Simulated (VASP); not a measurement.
OSZICAR of a VASP run on Ge$_{16}$H$_{5}$Si:

File OSZICAR:
```
       N       E                     dE             d eps       ncg     rms          rms(c)
DAV:   1    -0.184971666915E+03   -0.18497E+03   -0.82166E-03  2976   0.707E-01    0.138E-01
DAV:   2    -0.184975164253E+03   -0.34973E-02   -0.37310E-02  3088   0.144E+00    0.193E-01
DAV:   3    -0.184965295655E+03    0.98686E-02   -0.10844E-02  3056   0.808E-01    0.145E-02
DAV:   4    -0.184965331913E+03   -0.36258E-04   -0.42861E-04  2416   0.354E-02    0.903E-03
DAV:   5    -0.184965332118E+03   -0.20485E-06   -0.16040E-05  2368   0.954E-03    0.609E-03
DAV:   6    -0.184965332679E+03   -0.56182E-06   -0.38072E-06  1968   0.478E-03
   1 F= -.18496533E+03 E0= -.18496215E+03  d E =-.636462E-02
```

Question: Which electronic solver shows in the log?

Answer: It is blocked Davidson (ALGO = Normal, or the opening steps of other solvers). The INCAR had ALGO = Normal.

Question: Can the final energy be trusted as converged?

Answer: The run converged. It stopped with EDIFF = 1E-6, NELM = 100 (PBE GGA, plane waves, VASP's PBE PAW potentials (set 64)). This holds for the electronic loop only: it is a static run at fixed atoms, where forces of up to 0.05 eV/Å remain.

The cell, Ge$_{32}$H$_{10}$Si$_{2}$, is a thin Ge(111) slab (diamond structure) with vacuum, with two SiH$_{3}$ groups on one face and H atoms on the other. Two Ge atoms on the SiH$_{3}$ face stay bare, with dangling bonds. The run was without spin polarisation, so a magnetic state of lower energy isn't ruled out. The energies are for this whole cell.
